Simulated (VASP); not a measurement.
# Cs: Cs into a neighbouring Cs vacancy, part 2 of 2

How hard is this move in Cs: Cs into a neighbouring Cs vacancy? Both ends are relaxed first, then a band of images between them.

VASP 6.6.1; PBEsol; plane waves and PAW (Cs_sv).

So far. Step 3 (Relax the start): The run ended after 7 ionic steps, 0.354 eV below its first step, once the forces on the free atoms met EDIFFG = -0.05. Step 4 (Relax the end): The run ended after 5 ionic steps, 0.025 eV below its first step, once the forces on the free atoms met EDIFFG = -0.05.

## 5. Nudged elastic band

Images on a straight line between the ends relax across the path, while springs keep them spaced along it.

File INCAR:

```
SYSTEM = Cs
PREC = Normal
ENCUT = 280
EDIFF = 1E-05
NELM = 120
ISMEAR = 1
SIGMA = 0.15
LREAL = Auto
ALGO = Fast
GGA = PS
NBANDS = 276
LWAVE = .FALSE.
LCHARG = .FALSE.
NCORE = 2
LASPH = .TRUE.
IMAGES = 3
SPRING = -5
IBRION = 1
POTIM = 0.3
NSW = 50
EDIFFG = -0.05
ISYM = 0
ISIF = 0
```

File POSCAR:

```
Cs
1.0
   18.0395218248      0.0000000000      0.0000000000
    0.0000000000     18.0395218248      0.0000000000
    0.0000000000      0.0000000000     18.0395218248
Cs
53
Direct
    0.3343760141      0.0009106414      0.0001219067
    0.6649680416      0.0007783927      0.0003298239
    0.9993747236      0.3343397198      0.9999080884
    0.0005067347      0.9997607683      0.3343914337
    0.1646434817      0.1649940588      0.1646394228
    0.3335621261      0.3327946684      0.9997053112
    0.3322848047      0.9996090454      0.3325649037
    0.4993399692      0.1670298601      0.1673862195
    0.6653020049      0.3310397883      0.9995625199
    0.6664340029      0.0001871251      0.3326951981
    0.8364721881      0.1641497359      0.1644444788
    0.0013038859      0.6667037570      0.0000268100
    0.9994211450      0.3320516092      0.3330808321
    0.1662224460      0.4988342084      0.1660294272
    0.3332438222      0.6656277090      0.9999217490
    0.0003301069      0.9998802049      0.6652124343
    0.1666331751      0.1671495684      0.5004258852
    0.3323224360      0.3336932723      0.3325807165
    0.5004880856      0.4992877584      0.1675826923
    0.6669510686      0.6658862914      0.9995468106
    0.3331870301      0.0000782542      0.6663334210
    0.4993738716      0.1673361626      0.4993302111
    0.6675184342      0.3333956882      0.3317817536
    0.8342579699      0.5009824893      0.1659291532
    0.6657558275      0.0006365378      0.6670946537
    0.8342537635      0.1661795133      0.4987155315
    0.0000717476      0.6662905285      0.3334962045
    0.1654836316      0.8335345161      0.1645299978
    0.0007474017      0.3337350107      0.6662707724
    0.1665740756      0.5004136367      0.5003186602
    0.3336887875      0.6671879741      0.3325320394
    0.5000435572      0.8345758382      0.1642323227
    0.1649408539      0.1651246995      0.8339521281
    0.3333194632      0.3324951189      0.6678644512
    0.5000252240      0.5007507624      0.5012528275
    0.6673580976      0.6665555315      0.3317123858
    0.8361735848      0.8349226984      0.1644531418
    0.4998481962      0.1657131761      0.8342158835
    0.6671432414      0.3325062282      0.6664433335
    0.8339453538      0.4993067233      0.5004092018
    0.8362361052      0.1640578593      0.8330557886
    0.0006622683      0.6689311122      0.6660510667
    0.1653512423      0.8342939721      0.4991292410
    0.1656332001      0.4997269821      0.8338563612
    0.3328105134      0.6672311819      0.6669875506
    0.4996635055      0.8326846661      0.4993232837
    0.5000190014      0.4992499130      0.8321248445
    0.6675757183      0.6671469107      0.6667544507
    0.8340064805      0.8333942946      0.4993833657
    0.8345181541      0.5003382129      0.8326972286
    0.1659646534      0.8346854989      0.8338992898
    0.4993685330      0.8332740632      0.8348752014
    0.8337753995      0.8349968930      0.8333731945
```

File KPOINTS:

```
Automatic mesh
0
Gamma
1 1 1
0 0 0
```

File 00/POSCAR:

```
Cs
1.0
   18.0395218248      0.0000000000      0.0000000000
    0.0000000000     18.0395218248      0.0000000000
    0.0000000000      0.0000000000     18.0395218248
Cs
53
Direct
    0.3343760141      0.0009106414      0.0001219067
    0.6649680416      0.0007783927      0.0003298239
    0.9993747236      0.3343397198      0.9999080884
    0.0005067347      0.9997607683      0.3343914337
    0.1646434817      0.1649940588      0.1646394228
    0.3335621261      0.3327946684      0.9997053112
    0.3322848047      0.9996090454      0.3325649037
    0.4993399692      0.1670298601      0.1673862195
    0.6653020049      0.3310397883      0.9995625199
    0.6664340029      0.0001871251      0.3326951981
    0.8364721881      0.1641497359      0.1644444788
    0.0013038859      0.6667037570      0.0000268100
    0.9994211450      0.3320516092      0.3330808321
    0.1662224460      0.4988342084      0.1660294272
    0.3332438222      0.6656277090      0.9999217490
    0.0003301069      0.9998802049      0.6652124343
    0.1666331751      0.1671495684      0.5004258852
    0.3323224360      0.3336932723      0.3325807165
    0.5004880856      0.4992877584      0.1675826923
    0.6669510686      0.6658862914      0.9995468106
    0.3331870301      0.0000782542      0.6663334210
    0.4993738716      0.1673361626      0.4993302111
    0.6675184342      0.3333956882      0.3317817536
    0.8342579699      0.5009824893      0.1659291532
    0.6657558275      0.0006365378      0.6670946537
    0.8342537635      0.1661795133      0.4987155315
    0.0000717476      0.6662905285      0.3334962045
    0.1654836316      0.8335345161      0.1645299978
    0.0007474017      0.3337350107      0.6662707724
    0.1665740756      0.5004136367      0.5003186602
    0.3336887875      0.6671879741      0.3325320394
    0.5000435572      0.8345758382      0.1642323227
    0.1649408539      0.1651246995      0.8339521281
    0.3333194632      0.3324951189      0.6678644512
    0.5000252240      0.5007507624      0.5012528275
    0.6673580976      0.6665555315      0.3317123858
    0.8361735848      0.8349226984      0.1644531418
    0.4998481962      0.1657131761      0.8342158835
    0.6671432414      0.3325062282      0.6664433335
    0.8339453538      0.4993067233      0.5004092018
    0.8362361052      0.1640578593      0.8330557886
    0.0006622683      0.6689311122      0.6660510667
    0.1653512423      0.8342939721      0.4991292410
    0.1656332001      0.4997269821      0.8338563612
    0.3328105134      0.6672311819      0.6669875506
    0.4996635055      0.8326846661      0.4993232837
    0.5000190014      0.4992499130      0.8321248445
    0.6675757183      0.6671469107      0.6667544507
    0.8340064805      0.8333942946      0.4993833657
    0.8345181541      0.5003382129      0.8326972286
    0.1659646534      0.8346854989      0.8338992898
    0.4993685330      0.8332740632      0.8348752014
    0.8337753995      0.8349968930      0.8333731945
```

File 01/POSCAR:

```
Cs
1.0
   18.0395218248      0.0000000000      0.0000000000
    0.0000000000     18.0395218248      0.0000000000
    0.0000000000      0.0000000000     18.0395218248
Cs
53
Direct
    0.3338291852      0.0011906775      0.0004263132
    0.6652334333      0.0007271519      0.0003099450
    1.0000136862      0.3340756217      1.0003658482
    0.0006321704      1.0000958725      0.3337938287
    0.1238061256      0.1240791426      0.1238078548
    0.3328425746      0.3327968755      0.9998650905
    0.3320065177      1.0001746890      0.3326324029
    0.4996741518      0.1670598479      0.1669130961
    0.6662098511      0.3316763604      0.9994392001
    0.6662562947      0.0002065158      0.3324552976
    0.8356840646      0.1647176101      0.1651983782
    0.0013461154      0.6661553819      0.0001852787
    0.9995610942      0.3321994196      0.3328574449
    0.1664959184      0.4989270088      0.1666274023
    0.3335650393      0.6656104424      1.0001079607
    0.0002136225      0.9999540336      0.6653212025
    0.1669529866      0.1668677965      0.5003647166
    0.3323228784      0.3331023150      0.3323769485
    0.5002661171      0.4992785823      0.1670987979
    0.6668247836      0.6660551093      0.9995589753
    0.3331664817     -0.0000295594      0.6665945739
    0.4994410677      0.1670964628      0.4993661868
    0.6671638505      0.3330105997      0.3321511978
    0.8338025208      0.5005242234      0.1661844688
    0.6661078854      0.0003584466      0.6665517606
    0.8341756667      0.1663043044      0.4986090168
    0.0002899149      0.6663187439      0.3330660893
    0.1658431415      0.8333828650      0.1650403848
    0.0003363284      0.3338666416      0.6661856121
    0.1663591588      0.5003899896      0.5001275814
    0.3335946849      0.6669849572      0.3326786941
    0.5000261686      0.8341991286      0.1649969736
    0.1652164188      0.1653955826      0.8336517740
    0.3332664256      0.3326414452      0.6674263812
    0.5000967588      0.5000567078      0.5006919740
    0.6672104394      0.6663131464      0.3321211680
    0.8355177462      0.8346580512      0.1648102515
    0.4997385999      0.1660776216      0.8335247238
    0.6677016275      0.3326402381      0.6663297224
    0.8340060456      0.4995135189      0.4998649318
    0.8357624634      0.1647926548      0.8331173450
    0.0003681842      0.6685638735      0.6659785938
    0.1657852106      0.8341098765      0.4991326548
    0.1656337525      0.4997174209      0.8334752668
    0.3331188776      0.6670932629      0.6670155422
    0.4996965706      0.8329754301      0.4992734814
    0.5001527292      0.4995910156      0.8323482452
    0.6672830184      0.6669569060      0.6665874566
    0.8337249970      0.8334243509      0.4992728723
    0.8345733508      0.5003080069      0.8329245797
    0.1663101047      0.8342881242      0.8341001578
    0.4993472158      0.8332841530      0.8345093084
    0.8336895124      0.8343827695      0.8334387874
```

File 02/POSCAR:

```
Cs
1.0
   18.0395218248      0.0000000000      0.0000000000
    0.0000000000     18.0395218248      0.0000000000
    0.0000000000      0.0000000000     18.0395218248
Cs
53
Direct
    0.3332823562      0.0014707136      0.0007307198
    0.6654988250      0.0006759110      0.0002900661
    1.0006526488      0.3338115236      1.0008236080
    0.0007576062      1.0004309767      0.3331962236
    0.0829687694      0.0831642264      0.0829762868
    0.3321230231      0.3327990826      1.0000248698
    0.3317282308      1.0007403325      0.3326999022
    0.5000083345      0.1670898358      0.1664399728
    0.6671176973      0.3323129325      0.9993158804
    0.6660785865      0.0002259066      0.3322153971
    0.8348959411      0.1652854843      0.1659522777
    0.0013883450      0.6656070068      0.0003437474
    0.9997010434      0.3323472300      0.3326340577
    0.1667693908      0.4990198092      0.1672253774
    0.3338862564      0.6655931758      1.0002941724
    0.0000971381      1.0000278622      0.6654299708
    0.1672727980      0.1665860246      0.5003035480
    0.3323233208      0.3325113578      0.3321731805
    0.5000441486      0.4992694062      0.1666149035
    0.6666984986      0.6662239272      0.9995711400
    0.3331459333     -0.0001373729      0.6668557268
    0.4995082638      0.1668567630      0.4994021624
    0.6668092668      0.3326255112      0.3325206420
    0.8333470716      0.5000659575      0.1664397844
    0.6664599434      0.0000803555      0.6660088674
    0.8340975698      0.1664290954      0.4985025022
    0.0005080822      0.6663469592      0.3326359742
    0.1662026514      0.8332312140      0.1655507718
   -0.0000747450      0.3339982726      0.6661004518
    0.1661442420      0.5003663424      0.4999365026
    0.3335005823      0.6667819403      0.3328253489
    0.5000087799      0.8338224189      0.1657616245
    0.1654919836      0.1656664656      0.8333514200
    0.3332133880      0.3327877716      0.6669883112
    0.5001682936      0.4993626532      0.5001311204
    0.6670627811      0.6660707614      0.3325299502
    0.8348619076      0.8343934041      0.1651673612
    0.4996290036      0.1664420671      0.8328335641
    0.6682600137      0.3327742480      0.6662161112
    0.8340667375      0.4997203146      0.4993206618
    0.8352888215      0.1655274504      0.8331789014
    0.0000741001      0.6681966348      0.6659061208
    0.1662191788      0.8339257808      0.4991360686
    0.1656343048      0.4997078597      0.8330941724
    0.3334272418      0.6669553438      0.6670435338
    0.4997296356      0.8332661940      0.4992236790
    0.5002864569      0.4999321181      0.8325716458
    0.6669903185      0.6667669013      0.6664204624
    0.8334435134      0.8334544073      0.4991623789
    0.8346285475      0.5002778010      0.8331519308
    0.1666555559      0.8338907496      0.8343010258
    0.4993258986      0.8332942428      0.8341434154
    0.8336036253      0.8337686460      0.8335043804
```

File 03/POSCAR:

```
Cs
1.0
   18.0395218248      0.0000000000      0.0000000000
    0.0000000000     18.0395218248      0.0000000000
    0.0000000000      0.0000000000     18.0395218248
Cs
53
Direct
    0.3327355273      0.0017507496      0.0010351264
    0.6657642167      0.0006246702      0.0002701872
    1.0012916113      0.3335474255      1.0012813679
    0.0008830420      1.0007660808      0.3325986186
    0.0421314132      0.0422493102      0.0421447189
    0.3314034717      0.3328012896      1.0001846491
    0.3314499438      1.0013059760      0.3327674014
    0.5003425172      0.1671198236      0.1659668494
    0.6680255435      0.3329495046      0.9991925606
    0.6659008783      0.0002452973      0.3319754965
    0.8341078176      0.1658533585      0.1667061772
    0.0014305745      0.6650586317      0.0005022161
    0.9998409925      0.3324950404      0.3324106705
    0.1670428631      0.4991126096      0.1678233526
    0.3342074734      0.6655759091      1.0004803840
   -0.0000193462      1.0001016909      0.6655387391
    0.1675926094      0.1663042528      0.5002423793
    0.3323237633      0.3319204005      0.3319694125
    0.4998221801      0.4992602300      0.1661310090
    0.6665722137      0.6663927451      0.9995833047
    0.3331253849     -0.0002451865      0.6671168798
    0.4995754599      0.1666170633      0.4994381380
    0.6664546830      0.3322404228      0.3328900862
    0.8328916225      0.4996076917      0.1666951000
    0.6668120014     -0.0001977357      0.6654659743
    0.8340194730      0.1665538865      0.4983959875
    0.0007262494      0.6663751746      0.3322058590
    0.1665621613      0.8330795629      0.1660611587
   -0.0004858183      0.3341299036      0.6660152915
    0.1659293252      0.5003426953      0.4997454238
    0.3334064797      0.6665789235      0.3329720036
    0.4999913912      0.8334457093      0.1665262755
    0.1657675485      0.1659373486      0.8330510660
    0.3331603503      0.3329340980      0.6665502412
    0.5002398283      0.4986685985      0.4995702668
    0.6669151228      0.6658283763      0.3329387324
    0.8342060689      0.8341287569      0.1655244708
    0.4995194073      0.1668065126      0.8321424044
    0.6688183998      0.3329082580      0.6661025001
    0.8341274293      0.4999271102      0.4987763918
    0.8348151796      0.1662622459      0.8332404579
   -0.0002199840      0.6678293960      0.6658336479
    0.1666531471      0.8337416852      0.4991394823
    0.1656348572      0.4996982985      0.8327130780
    0.3337356059      0.6668174248      0.6670715255
    0.4997627007      0.8335569580      0.4991738767
    0.5004201846      0.5002732206      0.8327950465
    0.6666976186      0.6665768967      0.6662534683
    0.8331620298      0.8334844636      0.4990518855
    0.8346837443      0.5002475950      0.8333792820
    0.1670010072      0.8334933749      0.8345018937
    0.4993045813      0.8333043326      0.8337775225
    0.8335177382      0.8331545224      0.8335699734
```

File 04/POSCAR:

```
Cs
1.0
   18.0395218248      0.0000000000      0.0000000000
    0.0000000000     18.0395218248      0.0000000000
    0.0000000000      0.0000000000     18.0395218248
Cs
53
Direct
    0.3321886984      0.0020307857      0.0013395329
    0.6660296084      0.0005734294      0.0002503083
    1.0019305739      0.3332833274      1.0017391277
    0.0010084777      1.0011011850      0.3320010136
    0.0012940571      0.0013343940      0.0013131509
    0.3306839202      0.3328034967      1.0003444284
    0.3311716568      1.0018716196      0.3328349006
    0.5006766998      0.1671498114      0.1654937260
    0.6689333897      0.3335860767      0.9990692408
    0.6657231701      0.0002646880      0.3317355960
    0.8333196941      0.1664212327      0.1674600766
    0.0014728040      0.6645102566      0.0006606848
    0.9999809417      0.3326428508      0.3321872833
    0.1673163355      0.4992054100      0.1684213277
    0.3345286905      0.6655586425      1.0006665957
   -0.0001358306      1.0001755196      0.6656475073
    0.1679124209      0.1660224809      0.5001812107
    0.3323242057      0.3313294432      0.3317656445
    0.4996002116      0.4992510539      0.1656471146
    0.6664459287      0.6665615630      0.9995954694
    0.3331048365     -0.0003530000      0.6673780327
    0.4996426560      0.1663773635      0.4994741137
    0.6661000993      0.3318553343      0.3332595304
    0.8324361734      0.4991494258      0.1669504156
    0.6671640593     -0.0004758269      0.6649230812
    0.8339413762      0.1666786776      0.4982894728
    0.0009444167      0.6664033900      0.3317757438
    0.1669216712      0.8329279118      0.1665715457
   -0.0008968917      0.3342615345      0.6659301312
    0.1657144084      0.5003190481      0.4995543450
    0.3333123771      0.6663759066      0.3331186584
    0.4999740026      0.8330689996      0.1672909264
    0.1660431134      0.1662082317      0.8327507119
    0.3331073127      0.3330804243      0.6661121712
    0.5003113631      0.4979745439      0.4990094133
    0.6667674646      0.6655859912      0.3333475146
    0.8335502303      0.8338641097      0.1658815805
    0.4994098110      0.1671709581      0.8314512447
    0.6693767859      0.3330422679      0.6659888890
    0.8341881212      0.5001339058      0.4982321218
    0.8343415378      0.1669970414      0.8333020143
   -0.0005140681      0.6674621573      0.6657611750
    0.1670871154      0.8335575896      0.4991428961
    0.1656354096      0.4996887373      0.8323319836
    0.3340439701      0.6666795058      0.6670995171
    0.4997957658      0.8338477220      0.4991240744
    0.5005539124      0.5006143232      0.8330184472
    0.6664049187      0.6663868920      0.6660864742
    0.8328805463      0.8335145199      0.4989413921
    0.8347389410      0.5002173890      0.8336066331
    0.1673464584      0.8330960002      0.8347027617
    0.4992832641      0.8333144224      0.8334116295
    0.8334318511      0.8325403989      0.8336355663
```

The projector-augmented-wave data sets are Cs_sv (PBE family, release 64).

Started as:

```bash
mpirun -np 6 vasp_gam
```

It took 36 min on 6 MPI ranks of Intel Xeon 6975P-C (Granite Rapids), shared host; peak memory 4.1 GiB; 3.6 h of CPU time.

Images along the path:

```
image  path (A)  energy (eV)     Cs5: x, y, z (Å)
    0     0.000       0.0000  2.970, 2.976, 2.970
    1     1.327      -0.0020  2.250, 2.248, 2.243
    2     2.653       0.0360  1.502, 1.494, 1.494
    3     3.981      -0.0038  0.748, 0.745, 0.742
    4     5.310       0.0028  0.023, 0.024, 0.024
```

This step gave:

| Property | Result |
| --- | --- |
| electronic cycles | 160 |
| path length (all atoms, rigid shifts included) | 5.310 Å |
| barrier | 0.03605 eV |
| barrier in the reverse direction | 0.03324 eV |
| barrier from a spline through the images | 0.03606 eV |
| reaction energy | 0.002805 eV |

What the program prints for this run, and its count of cycles, belong to image 1; the force that counts for the threshold is the band's, across the path.

## 6. Summary of results

```yaml
hop: Cs into a neighbouring Cs vacancy
barrier: 0.0360 eV
barrier_in_the_reverse_direction: 0.0332 eV
barrier_from_a_spline_through_the_images: 0.0361 eV
reaction_energy: 0.00281 eV
path_length_all_atoms_rigid_shifts_included: 5.31 Å
```

**Reading.** The barrier is 0.04 eV forwards and 0.03 eV backwards. A barrier this low is not resolved by the force threshold of the band. Both ends are alike and an image sits at the midpoint, which is the saddle if the path is symmetric. The band met its force threshold after 18 steps. Cell and mesh are small and were not tested. The band started on a straight line, so other routes may lie lower.

[Lines on the potential files, build, host, timing and source positions are cut from VASP's logs without a mark.]

[Logs are printed without paths, hosts, clocks, repeated set-up lines and the standing remarks that a program may print on its own settings, such as how far it seeks lower states.]

[Hosts, paths, dates, database ids (printed as entryN), source tags and the programs' standing remarks are cut or masked in the printed files.]

[Runs that stopped without an error message from VASP are left out.]
